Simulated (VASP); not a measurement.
VASP runs on Ta (bcc) share one base input (PBE GGA, plane waves, VASP's PBE PAW potentials (set 64)) and change the settings named in each case.

KPOINTS:
```
Automatic mesh
0
Gamma
14 14 14
0 0 0
```

**INCAR**
```
ALGO = Normal
EDIFF = 1E-6
ENCUT = 400
GGA = PE
ISIF = 2
ISMEAR = 1
LASPH = .True.
LCHARG = .False.
LMAXMIX = 6
LREAL = .False.
LWAVE = .False.
NELM = 100
PREC = Accurate
SIGMA = 0.1
SYSTEM = Ta
```

File POSCAR:
```
Ta
1
   -1.6430110000     1.6843770000     1.6550640000
    1.6430110000    -1.6843770000     1.6550640000
    1.6430110000     1.6843770000    -1.6550640000
Ta
1
Direct
  0.0000000000   0.0000000000   0.0000000000
```

POTCAR, in this order: Ta_pv (PBE.64 set). Program: vasp_std.

```tsv
change	electronic steps
base run	11
NBANDS = 6	11
NBANDS = 7	11
NBANDS = 13	11
NBANDS = 18	11
```

The compound is Ta in the bcc structure. The cell is slightly strained from cubic to orthorhombic (Immm) and was not relaxed at this level.
